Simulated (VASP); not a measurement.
All values below come from PBEsol GGA, VASP's PBE PAW potentials (set 64) (plane waves; VASP).

VASP input:

File POSCAR:
```
SiNi
1
    5.1278996728     0.0000000000     0.0000000000
    0.0000000000     3.3306958485     0.0000000000
    0.0000000000     0.0000000000     5.5261434047
Ni Si
4 4
Direct
  0.0094403582   0.2500000000   0.1872948528
  0.4905596418   0.7500000000   0.6872948528
  0.5094403582   0.2500000000   0.3127051472
  0.9905596418   0.7500000000   0.8127051472
  0.3203834562   0.7500000000   0.0852451687
  0.1796165438   0.2500000000   0.5852451687
  0.8203834562   0.7500000000   0.4147548313
  0.6796165438   0.2500000000   0.9147548313
```

**KPOINTS**
```
k-points along high-symmetry lines
7
Line-mode
Reciprocal
  0.000000   0.000000   0.000000 ! GAMMA
  0.500000   0.000000   0.000000 ! X

  0.500000   0.000000   0.000000 ! X
  0.500000   0.500000   0.000000 ! S

  0.500000   0.500000   0.000000 ! S
  0.000000   0.500000   0.000000 ! Y

  0.000000   0.500000   0.000000 ! Y
  0.000000   0.000000   0.000000 ! GAMMA

  0.000000   0.000000   0.000000 ! GAMMA
  0.000000   0.000000   0.500000 ! Z

  0.000000   0.000000   0.500000 ! Z
  0.500000   0.000000   0.500000 ! U

  0.500000   0.000000   0.500000 ! U
  0.500000   0.500000   0.500000 ! R

  0.500000   0.500000   0.500000 ! R
  0.000000   0.500000   0.500000 ! T

  0.000000   0.500000   0.500000 ! T
  0.000000   0.000000   0.500000 ! Z

  0.500000   0.000000   0.000000 ! X
  0.500000   0.000000   0.500000 ! U

  0.000000   0.500000   0.000000 ! Y
  0.000000   0.500000   0.500000 ! T

  0.500000   0.500000   0.000000 ! S
  0.500000   0.500000   0.500000 ! R
```

### INCAR
```
GGA  =  PS   # PBEsol
LORBIT  =  11   # lm-projected
NELM  =  100
ALGO  =  Normal
LREAL  =  .False.   # projection in real space or not
ISMEAR  =  0
EDIFF  =  1E-7   # SCF stop (eV)
LCHARG  =  .False.
PREC  =  Accurate
LMAXMIX  =  4   # l cut-off of mixed one-centre charges
SYSTEM  =  SiNi
ICHARG  =  11
LASPH  =  .True.   # aspherical one-centre terms
LWAVE  =  .False.
ENCUT  =  400   # plane-wave cut-off (eV)
SIGMA  =  0.05
```

POTCAR, in this order: Ni Si (PBE.64 set). Program: vasp_std. Read from the step before: CHGCAR.

The resulting files:

OSZICAR:
```
       N       E                     dE             d eps       ncg     rms          rms(c)
DAV:   1     0.309255141153E+03    0.30926E+03   -0.21610E+04  5544   0.169E+03
DAV:   2    -0.297771558660E+02   -0.33903E+03   -0.33262E+03  5544   0.368E+02
DAV:   3    -0.520623617399E+02   -0.22285E+02   -0.21863E+02  6462   0.115E+02
DAV:   4    -0.526516917104E+02   -0.58933E+00   -0.58711E+00  6516   0.169E+01
DAV:   5    -0.526708960461E+02   -0.19204E-01   -0.19195E-01  7184   0.290E+00
DAV:   6    -0.526717786853E+02   -0.88264E-03   -0.88254E-03  7225   0.551E-01
DAV:   7    -0.526718110692E+02   -0.32384E-04   -0.32384E-04  7640   0.895E-02
DAV:   8    -0.526718120819E+02   -0.10127E-05   -0.10119E-05  7305   0.123E-02
DAV:   9    -0.526718120923E+02   -0.10422E-07   -0.91084E-08  4714   0.133E-03
   1 F= -.52671812E+02 E0= -.52671033E+02  d E =-.155803E-02
```

**OUTCAR**
```
 val. band max:       10.8535668326   @ k =   0.0000   0.5000   0.5000

 cond. band min:      10.9725989031   @ k =   0.0000   0.1667   0.5000



 k-point     1 :       0.0000    0.0000    0.0000
  band No.  band energies     occupation
      1      -2.5093      2.00000
      2       0.9851      2.00000
      3       2.2015      2.00000
      4       2.7509      2.00000
      5       3.9988      2.00000
      6       4.5309      2.00000
      7       6.1451      2.00000
      8       6.5659      2.00000
      9       6.6224      2.00000
     10       6.7016      2.00000
     11       6.7226      2.00000
     12       6.7427      2.00000
     13       6.9490      2.00000
     14       7.2413      2.00000
     15       7.5107      2.00000
     16       7.5894      2.00000
     17       7.7961      2.00000
     18       7.9565      2.00000
     19       8.1704      2.00000
     20       8.3090      2.00000
     21       8.4142      2.00000
     22       8.4809      2.00000
     23       8.5475      2.00000
     24       8.6563      2.00000
     25       8.8629      2.00000
     26       9.5023      2.00000
     27       9.5721      2.00000
     28       9.7082      2.00000
     29      11.2995      0.00000
     30      12.0374      0.00000
     31      14.1691      0.00000
     32      14.7013      0.00000
     33      14.8584      0.00000

 k-point     2 :       0.0833    0.0000    0.0000
  band No.  band energies     occupation
      1      -2.4713      2.00000
      2       0.9016      2.00000
      3       2.2289      2.00000
      4       2.5782      2.00000
      5       4.2907      2.00000
      6       4.4744      2.00000
      7       5.9809      2.00000
      8       6.5345      2.00000
      9       6.6095      2.00000
     10       6.6791      2.00000
     11       6.7910      2.00000
     12       6.8323      2.00000
     13       7.0082      2.00000
     14       7.2183      2.00000
     15       7.5190      2.00000
     16       7.6006      2.00000
...
```

NiSi is a metal in this run: bands cross the Fermi level, so the lines "val. band max" and "cond. band min" don't bound a gap.

The density is held fixed in this step, so its total energy and stress have no physical meaning.

The structure comes from a measured SiNi entry (Pnma) of the Crystallography Open Database, whose conditions weren't checked. It was relaxed first. The run is not spin-polarised, so no magnetic state was tried.
